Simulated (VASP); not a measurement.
# Al15BP16 (a cell with a defect) in VASP: single point with HSE06

Aim: the single point of Al15BP16 (a cell with a defect) with HSE06.

Program: VASP 6.6.1. These are calculated values, not measurements. Logs are shortened: lines on timing, memory, paths and dates and some standing lists are left out, and cuts for length are marked.

### Step 1. The cell of the first run

The cell holds a defect, 32 atoms: a = 9.441 Å, b = 9.441 Å, c = 9.441 Å, α = 109.47°, β = 109.47°, γ = 109.47°.

### Step 2. Single point, HSE06

POSCAR reads:

```
Al15BP16
1.0
   -5.4510000000      5.4510000000     -5.4510000000
    5.4510000000      5.4510000000      5.4510000000
    5.4510000000     -5.4510000000     -5.4510000000
B Al P
1 15 16
Direct
    0.0000000000      0.0000000000      0.0000000000
    0.2462150880      0.4894022418      0.2462150880
    0.5000000000      0.0000000000      0.5000000000
    0.7568128462      0.5105977582      0.7568128462
    0.7537849120      0.2431871538      0.0000000000
    0.0000000000      0.7537849120      0.2431871538
    0.2462150880      0.2462150880      0.4894022418
    0.5105977582      0.7568128462      0.7568128462
    0.5000000000      0.5000000000      0.0000000000
    0.7537849120      0.0000000000      0.2431871538
    0.0000000000      0.5000000000      0.5000000000
    0.2431871538      0.0000000000      0.7537849120
    0.2431871538      0.7537849120      0.0000000000
    0.4894022418      0.2462150880      0.2462150880
    0.7568128462      0.7568128462      0.5105977582
    0.0000000000      0.2431871538      0.7537849120
    0.0000000000      0.2182941186      0.0000000000
    0.2485762289      0.7445449251      0.2485762289
    0.5040313038      0.2554550749      0.5040313038
    0.7817058814      0.7817058814      0.7817058814
    0.7514237711      0.4959686962      0.0000000000
    0.0000000000      0.0000000000      0.2182941186
    0.2554550749      0.5040313038      0.5040313038
    0.4959686962      0.0000000000      0.7514237711
    0.4959686962      0.7514237711      0.0000000000
    0.7445449251      0.2485762289      0.2485762289
    0.0000000000      0.7514237711      0.4959686962
    0.2485762289      0.2485762289      0.7445449251
    0.2182941186      0.0000000000      0.0000000000
    0.5040313038      0.5040313038      0.2554550749
    0.7514237711      0.0000000000      0.4959686962
    0.0000000000      0.4959686962      0.7514237711
```

INCAR.step1 reads:

```
SYSTEM = Al15BP16
PREC = Accurate
ENCUT = 420
EDIFF = 1E-5
ISMEAR = 0
SIGMA = 0.01
LREAL = Auto
LASPH = .TRUE.
NELM = 120
ALGO = Normal
ISIF = 2
LWAVE = .TRUE.
LCHARG = .FALSE.
GGA = PE
NBANDS = 86
GGA_COMPAT = .FALSE.
LUSENCCL = .FALSE.
```

INCAR.step2 reads:

```
SYSTEM = Al15BP16
PREC = Accurate
ENCUT = 420
EDIFF = 1E-6
ISMEAR = 0
SIGMA = 0.01
LREAL = Auto
LASPH = .TRUE.
NELM = 120
ALGO = Normal
ISIF = 2
LWAVE = .FALSE.
LCHARG = .FALSE.
GGA = PE
LHFCALC = .TRUE.
HFSCREEN = 0.2079
PRECFOCK = Fast
ISTART = 1
NBANDS = 86
GGA_COMPAT = .FALSE.
LUSENCCL = .FALSE.
```

KPOINTS reads:

```
regular mesh
0
G
  2 2 2
  0 0 0
```

Potentials or basis: VASP PAW PBE potentials, release 64 (B, Al, P).

The run is started by

```
$ cat potpaw_PBE.64/B/POTCAR potpaw_PBE.64/Al/POTCAR potpaw_PBE.64/P/POTCAR > POTCAR
$ cp INCAR.step1 INCAR
$ mpirun -np 1 vasp_std > vasp.out
$ cp INCAR.step2 INCAR
$ mpirun -np 1 vasp_std > vasp.out
```

OUTCAR:

```text
SYSTEM = Al15BP16
   PREC = Accurate
   ENCUT = 420
   EDIFF = 1E-6
   ISMEAR = 0
   LREAL = Auto
   LASPH = .TRUE.
   NELM = 120
   ISIF = 2
   GGA = PE
   LHFCALC = .TRUE.
   HFSCREEN = 0.2079
   PRECFOCK = Fast
   ISTART = 1

 ion  position               nearest neighbor table
   1  0.000  0.000  0.000-  17 2.06  20 2.06  22 2.06  29 2.06
   2  0.246  0.489  0.246-  30 2.36  23 2.36  18 2.39  17 2.41
   3  0.500  0.000  0.500-  19 2.39  24 2.39  31 2.39  18 2.39
   4  0.757  0.511  0.757-  21 2.36  32 2.36  19 2.39  20 2.41
   5  0.754  0.243  0.000-  24 2.36  26 2.36  21 2.39  17 2.41
   6  0.000  0.754  0.243-  18 2.36  21 2.36  27 2.39  22 2.41
[... 24 lines left out ...]
  31  0.751  0.000  0.496-  15 2.36  16 2.36   3 2.39  10 2.39
  32  0.000  0.496  0.751-   4 2.36  13 2.36  11 2.39  16 2.39

  LATTYP: Found a body centered cubic cell.
 ALAT       =    10.9020000000

  Lattice vectors:

 A1 = (  -5.4510000000,   5.4510000000,  -5.4510000000)
 A2 = (   5.4510000000,   5.4510000000,   5.4510000000)
 A3 = (   5.4510000000,  -5.4510000000,  -5.4510000000)

Analysis of symmetry for initial positions (statically):
=====================================================================
 Subroutine PRICEL returns:
 Original cell was already a primitive cell.

 Routine SETGRP: Setting up the symmetry group for a
 body centered cubic supercell.

 Subroutine GETGRP returns: Found 24 space group operations
 (whereof 24 operations were pure point group operations)
 out of a pool of 48 trial point group operations.

The static configuration has the point symmetry T_d .

Analysis of symmetry for dynamics (positions and initial velocities):
=====================================================================
 Subroutine PRICEL returns:
 Original cell was already a primitive cell.

 Routine SETGRP: Setting up the symmetry group for a
 body centered cubic supercell.

 Subroutine GETGRP returns: Found 24 space group operations
 (whereof 24 operations were pure point group operations)
 out of a pool of 48 trial point group operations.

The dynamic configuration has the point symmetry T_d .

 Subroutine INISYM returns: Found 24 space group operations
 (whereof 24 operations are pure point group operations),
 and found     1 'primitive' translations

----------------------------------------------------------------------------------------

                                     Primitive cell

  volume of cell :     647.8710

  direct lattice vectors                    reciprocal lattice vectors
    -5.451000000  5.451000000 -5.451000000     0.000000000  0.091726289 -0.091726289
     5.451000000  5.451000000  5.451000000     0.091726289  0.091726289  0.000000000
     5.451000000 -5.451000000 -5.451000000     0.091726289  0.000000000 -0.091726289

  length of vectors
     9.441408952  9.441408952  9.441408952     0.129720562  0.129720562  0.129720562

  position of ions in fractional coordinates (direct lattice)
     0.000000000  0.000000000  0.000000000
     0.246215088  0.489402242  0.246215088
     0.500000000  0.000000000  0.500000000
     0.756812846  0.510597758  0.756812846
     0.753784912  0.243187154  0.000000000
     0.000000000  0.753784912  0.243187154
[... 24 lines left out ...]
     0.751423771  0.000000000  0.495968696
     0.000000000  0.495968696  0.751423771

  ion indices of the primitive-cell ions
   primitive index   ion index
                 1           1
                 2           2
                 3           3
                 4           4
                 5           5
                 6           6
[... 24 lines left out ...]
                31          31
                32          32

----------------------------------------------------------------------------------------

 KPOINTS: regular mesh

Automatic generation of k-mesh.
 Grid dimensions read from file:
 generate k-points for:    2    2    2

 Generating k-lattice:

  Cartesian coordinates                     Fractional coordinates (reciprocal lattice)
     0.000000000  0.045863144 -0.045863144     0.500000000  0.000000000  0.000000000
     0.045863144  0.045863144  0.000000000     0.000000000  0.500000000  0.000000000
     0.045863144  0.000000000 -0.045863144     0.000000000  0.000000000  0.500000000

  Length of vectors
     0.064860281  0.064860281  0.064860281

  Shift w.r.t. Gamma in fractional coordinates (k-lattice)
     0.000000000  0.000000000  0.000000000

 Subroutine IBZKPT returns following result:
 ===========================================

 Found      3 irreducible k-points:

 Following reciprocal coordinates:
            Coordinates               Weight
  0.000000  0.000000  0.000000      1.000000
  0.500000  0.000000  0.000000      6.000000
  0.500000  0.500000  0.500000      1.000000
   k-points           NKPTS =      3   k-points in BZ     NKDIM =      8   number of bands    NBANDS=     86
   number of dos      NEDOS =    301   number of ions     NIONS =     32
   total plane-waves  NPLWV = 262144
   dimension x,y,z NGX =    64 NGY =   64 NGZ =   64
   dimension x,y,z NGXF=   128 NGYF=  128 NGZF=  128
   ions per type =               1  15  16
   NGX,Y,Z   is equivalent  to a cutoff of  11.27, 11.27, 11.27 a.u.
   NGXF,Y,Z  is equivalent  to a cutoff of  22.54, 22.54, 22.54 a.u.
 SYSTEM =  Al15BP16
   PREC   = accura    normal or accurate (medium, high low for compatibility)
   ISTART =      1    job   : 0-new  1-cont  2-samecut
   ICHARG =      0    charge: 1-file 2-atom 10-const
   ISPIN  =      1    spin polarized calculation?
   LNONCOLLINEAR =      F non collinear calculations
   LSORBIT =      F    spin-orbit coupling
   LASPH  =      T    aspherical Exc in radial PAW
   ENCUT  =  420.0 eV  30.87 Ry    5.56 a.u.  15.78 15.78 15.78*2*pi/ulx,y,z
   NELM   =    120;   NELMIN=  2; NELMDL=  0     # of ELM steps
   EDIFF  = 0.1E-05   stopping-criterion for ELM
   LREAL  =      T    real-space projection
   EDIFFG = 0.1E-04   stopping-criterion for IOM
   NSW    =      0    number of steps for IOM
   IBRION =     -1    ionic relax: 0-MD 1-quasi-New 2-CG
   NFREE  =      0    steps in history (QN), initial steepest desc. (CG)
   ISIF   =      2    stress and relaxation
   ISYM   =      3    0-nonsym 1-usesym 2-fastsym
   POTIM  = 0.5000    time-step for ionic-motion
   TEBEG  =    0.0;   TEEND  =   0.0 temperature during run
   PSTRESS=    0.0 pullay stress
   NELECT =     128.0000    total number of electrons
   NUPDOWN=      -1.0000    fix difference up-down
   EMIN   =  10.00;   EMAX   =-10.00  energy-range for DOS
   EFERMI =   0.00;   METHOD = LEGACY
   ISMEAR =     0;   SIGMA  =   0.01  broadening in eV -4-tet -1-fermi 0-gaus
   EFERMI_NEDOS =   21; number of points for ismear=-14 and -15
   IALGO  =     38    algorithm
   IMIX   =      1    mixing-type and parameters
     AMIX     =   0.40;   BMIX     =  1.00
     AMIX_MAG =   1.60;   BMIX_MAG =  1.00
  volume/ion in A,a.u.               =      20.25       136.63
  Fermi-wavevector in a.u.,A,eV,Ry     =   0.953488  1.801831 12.369596  0.909140
  Thomas-Fermi vector in A             =   2.082148
   LORBIT       =      0    0 simple, 1 ext, 2 COOP (PROOUT), +10 PAW based schemes
   GGA     = PE    functional components
   LHFCALC =     T    Hartree Fock is set to
   PRECFOCK=fast      Normal, Fast or Accurate (Low or Medium for compatibility)
   ENCUT4O =  -1.0   cutoff for four orbital integrals eV
   NKREDX  =     1    reduce k-point grid by
   NKREDY  =     1    reduce k-point grid by
   NKREDZ  =     1    reduce k-point grid by
   AEXX    =    0.2500 exact exchange contribution
   HFSCREEN=    0.2079 screening length (either q_TF or 0.3 A-1)
   HFSCREENC=   0.2079 screening length for correlation (either q_TF or 0.3 A-1)
   ENCUTFOCK=  -1.0 apply spherical cutoff to Coloumb kernel
   IVDW    =     0    specifies the selected vdW correction
   LEPSILON=     F    determine dielectric tensor
   LRPA    =     F    only Hartree local field effects (RPA)
 non-spin polarized calculation
 Gauss-broadening in eV      SIGMA  =   0.01
  energy-cutoff  :      420.00
  volume of cell :      647.87
 maximum number of plane-waves:     12718
 NGX is ok and might be reduce to    64
  NGX = 36; NGY = 36; NGZ = 36

 number of electron     128.0000004 magnetization

 Free energy of the ion-electron system (eV)
  ---------------------------------------------------
  ext. energy  EPLUGINS =         0.00000000
  ---------------------------------------------------
  free energy    TOTEN  =      -193.50222915 eV

  energy without entropy =     -193.50222915  energy(sigma->0) =     -193.50222915

 E-fermi :   4.1681     XC(G=0):  -7.6785

 val. band max:        4.0764385966   @ k =   0.0000   0.0000   0.0000
 cond. band min:       6.2869431874   @ k =   0.0000   0.0000   0.0000
 fundamental gap:      2.2105045908
 Fermi energy:         4.1681199725

 k-point     1 :       0.0000    0.0000    0.0000
  band No.  band energies     occupation
      1      -8.9800      2.00000
      2      -7.8815      2.00000
      3      -7.0575      2.00000
      4      -7.0575      2.00000
      5      -7.0575      2.00000
      6      -6.9821      2.00000
[... 68 lines left out ...]
     75       8.4802      0.00000
     76       8.6473      0.00000

 k-point     2 :       0.5000    0.0000    0.0000
  band No.  band energies     occupation
      1      -8.7467      2.00000
      2      -8.1913      2.00000
      3      -7.7083      2.00000
      4      -7.3617      2.00000
      5      -7.3583      2.00000
      6      -7.3237      2.00000
[... 68 lines left out ...]
     75       8.5318      0.00000
     76       8.5913      0.00000

 k-point     3 :       0.5000    0.5000    0.5000
  band No.  band energies     occupation
      1      -8.6368      2.00000
      2      -7.7224      2.00000
      3      -7.7224      2.00000
      4      -7.7224      2.00000
      5      -7.7013      2.00000
      6      -7.7013      2.00000
[... 68 lines left out ...]
     75       8.7942      0.00000
     76       8.7942      0.00000
 [bands above 76 left out]

------------------------ aborting loop because EDIFF is reached ----------------------------------------

  FORCE on cell =-STRESS in cart. coord.  units (eV):
  Direction    XX          YY          ZZ          XY          YZ          ZX
  --------------------------------------------------------------------------------------
  -------------------------------------------------------------------------------------
  Total       -8.0476353     -8.0476353     -8.0476353     -0.0000000      0.0000000      0.0000000
  in kB      -19.9017072    -19.9017072    -19.9017072     -0.0000000      0.0000000      0.0000000
  external PRESSURE =     -19.9017072 kB  Pullay stress =       0.0000000 kB

 VOLUME and BASIS-vectors are now :
 -----------------------------------------------------------------------------
  energy-cutoff  :      420.00
  volume of cell :      647.87
      direct lattice vectors                 reciprocal lattice vectors
    -5.451000000  5.451000000 -5.451000000     0.000000000  0.091726289 -0.091726289
     5.451000000  5.451000000  5.451000000     0.091726289  0.091726289  0.000000000
     5.451000000 -5.451000000 -5.451000000     0.091726289  0.000000000 -0.091726289

 POSITION                                       TOTAL-FORCE (eV/Angst)
 -----------------------------------------------------------------------------------
      0.00000      0.00000      0.00000        -0.000000     -0.000000      0.000000
      2.66773      2.66773     -0.01651         0.010418      0.010418     -0.003145
      0.00000      0.00000     -5.45100        -0.000000     -0.000000      0.000000
      2.78327      2.78327     -5.46751        -0.010418     -0.010418     -0.003145
     -2.78327      5.43449     -2.78327         0.010418     -0.003145      0.010418
      5.43449      2.78327      2.78327        -0.003145     -0.010418     -0.010418
[... 24 lines left out ...]
     -1.39249      1.39249     -6.79954         0.006015     -0.006015     -0.018476
      6.79954     -1.39249     -1.39249         0.018476      0.006015      0.006015
 -----------------------------------------------------------------------------------
    total drift:                                0.000002      0.000119      0.000010

  FREE ENERGIE OF THE ION-ELECTRON SYSTEM (eV)
  ---------------------------------------------------
  free  energy   TOTEN  =      -193.5022291465 eV

  energy  without entropy=     -193.5022291465  energy(sigma->0) =     -193.50222915
```

It took 2.2 min on 1 × NVIDIA H100 80GB with 1 thread of AMD EPYC 7R13 (Zen 3), shared host; peak memory 1.5 GiB.

Results:

* Free energy: -193.5022 eV
* Pressure: -2.0 GPa
* Largest force: 0.091 eV/Å
* Band gap on the k mesh: 2.21 eV

Forces on the atoms (eV/Å):
```
B    0.000  0.000  0.000
Al   0.010  0.010 -0.003
Al   0.000  0.000  0.000
Al  -0.010 -0.010 -0.003
Al   0.010 -0.003  0.010
Al  -0.003 -0.010 -0.010
Al   0.010  0.003 -0.010
Al   0.003 -0.010  0.010
Al   0.000  0.000  0.000
Al   0.010 -0.010  0.003
Al   0.000  0.000  0.000
Al  -0.010  0.010  0.003
Al  -0.010 -0.003 -0.010
Al   0.003  0.010 -0.010
Al  -0.010  0.003  0.010
Al  -0.003  0.010  0.010
P    0.052  0.052  0.052
P    0.006  0.006  0.018
P   -0.006 -0.006  0.018
P   -0.052 -0.052  0.052
P    0.006  0.018  0.006
P    0.052 -0.052 -0.052
P   -0.018 -0.006  0.006
P   -0.006  0.006 -0.018
P   -0.006  0.018 -0.006
P   -0.018  0.006 -0.006
P    0.018 -0.006 -0.006
P    0.006 -0.018 -0.006
P   -0.052  0.052 -0.052
P   -0.006 -0.018  0.006
P    0.006 -0.006 -0.018
P    0.018  0.006  0.006
```

Caveat: the PAW data sets were made with another functional, which shifts forces and pressure a little.
